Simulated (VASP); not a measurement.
Computed with PBEsol GGA, VASP's PBE PAW potentials (set 64) (plane waves; VASP).

The input files of a VASP run:

### POSCAR
```
PbS
1
    0.0000000000     3.0074173680     3.0074173680
    3.0074173680     0.0000000000     3.0074173680
    3.0074173680     3.0074173680     0.0000000000
Pb S
1 1
Direct
  0.0000000000   0.0000000000   0.0000000000
  0.5000000000   0.5000000000   0.5000000000
```

### INCAR
```
EDIFF = 1E-7
GGA = PS   # PBEsol
SIGMA = 0.05   # width (eV)
ALGO = Normal
LCHARG = .False.
ISMEAR = 0   # Gaussian
ENCUT = 520
LREAL = .False.   # projection in real space or not
NELM = 100
LMAXMIX = 4
ISIF = 2   # forces and stress, cell fixed
LWAVE = .False.
PREC = Accurate
SYSTEM = PbS
LASPH = .True.   # aspherical one-centre terms
```

File KPOINTS:
```
Automatic mesh
0
Gamma
 8 8 8
0 0 0
```

POTCAR, in this order: Pb_d S (PBE.64 set). Program: vasp_std.

What will the output report for the number of irreducible k-points (NKPTS), largest plane-wave count, number of space-group operations, FFT grid (NGX, NGY, NGZ)?

```yaml
number of irreducible k-points (NKPTS): 29
largest_plane_wave_count: 1477
number_of_space_group_operations: 48
FFT grid (NGX, NGY, NGZ): 32 × 32 × 32
```

The compound is PbS in the rock salt structure. This cell is one point of a volume scan, at 1.06 of the reference volume.
